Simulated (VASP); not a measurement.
OSZICAR of a VASP run on Cr (bcc, two-atom cubic cell):

**OSZICAR**
```
       N       E                     dE             d eps       ncg     rms          rms(c)
DAV:   1     0.222333960129E+03    0.22233E+03   -0.14110E+04  2688   0.183E+03
DAV:   2    -0.158634143091E+02   -0.23820E+03   -0.23624E+03  2824   0.495E+02
DAV:   3    -0.237345958208E+02   -0.78712E+01   -0.78023E+01  3440   0.103E+02
DAV:   4    -0.238435673585E+02   -0.10897E+00   -0.10878E+00  3224   0.121E+01
DAV:   5    -0.238461443920E+02   -0.25770E-02   -0.25763E-02  3536   0.146E+00    0.221E+01
DAV:   6    -0.204812360426E+02    0.33649E+01   -0.17354E+01  2808   0.522E+01    0.239E+00
DAV:   7    -0.204335221476E+02    0.47714E-01   -0.21461E-01  2856   0.496E+00    0.147E+00
DAV:   8    -0.204064014165E+02    0.27121E-01   -0.24678E-02  3496   0.233E+00    0.223E-01
DAV:   9    -0.204060842934E+02    0.31712E-03   -0.25550E-03  3016   0.492E-01    0.907E-02
DAV:  10    -0.204060898684E+02   -0.55750E-05   -0.89768E-05  3616   0.982E-02    0.285E-02
DAV:  11    -0.204060835499E+02    0.63185E-05   -0.38959E-05  2872   0.808E-02    0.202E-03
DAV:  12    -0.204060851493E+02   -0.15993E-05   -0.47080E-07  1400   0.879E-03    0.162E-03
DAV:  13    -0.204060851884E+02   -0.39174E-07   -0.19130E-07  1352   0.572E-03
   1 F= -.17792275E+02 E0= -.17792290E+02  d E =-.177923E+02
       N       E                     dE             d eps       ncg     rms          rms(c)
DAV:   1    -0.204013428570E+02    0.47423E-02   -0.85908E-02  2752   0.451E+00    0.574E-01
DAV:   2    -0.203975942015E+02    0.37487E-02   -0.23198E-02  2808   0.178E+00    0.953E-02
DAV:   3    -0.203975275478E+02    0.66654E-04   -0.21640E-04  2760   0.195E-01    0.544E-02
DAV:   4    -0.203974973142E+02    0.30234E-04   -0.68467E-05  2760   0.106E-01    0.102E-02
DAV:   5    -0.203974958349E+02    0.14793E-05   -0.14355E-05  2872   0.474E-02    0.660E-03
DAV:   6    -0.203974946428E+02    0.11921E-05   -0.35004E-06  2744   0.218E-02    0.892E-04
DAV:   7    -0.203974948690E+02   -0.22619E-06   -0.63901E-08  1368   0.290E-03
   2 F= -.17792170E+02 E0= -.17792187E+02  d E =0.104802E-03
       N       E                     dE             d eps       ncg     rms          rms(c)
DAV:   1    -0.204055547979E+02   -0.80602E-02   -0.43112E-02  2768   0.320E+00    0.405E-01
DAV:   2    -0.204036666449E+02    0.18882E-02   -0.11885E-02  2816   0.127E+00    0.675E-02
DAV:   3    -0.204036312926E+02    0.35352E-04   -0.12087E-04  2752   0.148E-01    0.375E-02
DAV:   4    -0.204036176614E+02    0.13631E-04   -0.34816E-05  2776   0.761E-02    0.744E-03
DAV:   5    -0.204036179369E+02   -0.27557E-06   -0.71069E-06  2848   0.331E-02
   3 F= -.17792296E+02 E0= -.17792312E+02  d E =-.215067E-04
```

Q: Which electronic solver shows in the log?

A: It is blocked Davidson (ALGO = Normal, or the opening steps of other solvers). The INCAR had ALGO = Normal.

Q: How was spin treated?

A: Without spin polarisation: there is no mag entry.

Q: Can the final energy be trusted as converged?

A: The calculation finished and met its thresholds. It stopped with EDIFF = 1E-6, NELM = 100, NSW = 40 and EDIFFG = -0.02 after 3 ionic steps (PBEsol GGA, plane waves, VASP's PBE PAW potentials (set 64)).

The crystal is bcc Cr in its two-atom cubic cell, which could hold antiferromagnetic order but was run here without moments. This run relaxes it under an external pressure of 20 GPa. Symmetry was kept, so distortions that lower it aren't found. The run is not spin-polarised, so no magnetic state was tried.
